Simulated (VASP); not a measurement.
A periodic (110) film of AlP (zinc blende), modelled as a strained bulk cell without vacuum, under uniaxial in-plane strain along [001], the other in-plane axis held at its unstrained length, normal axis and ions relaxed with LDA. Gaps from mBJ in VASP (PAW), over mesh and path in the film cell's folded zone.

| strain (%) | gap (eV) |
|---|---|
| -1 | 2.257 |
| +1 | 2.337 |

Q: Take the line through the two rows and predict the gap at -2 %.

A: The slope is 0.040 eV per cent, which gives 2.297 + (0.040)(-2) = 2.22 eV. The run gave 2.16 eV, -0.06 eV from the line, so the dependence isn't linear over this range; another valley or band may have taken over.

Runs of the series that failed, ran out of time, didn't relax or are held back are left out.

The compound is AlP in the zinc blende structure.
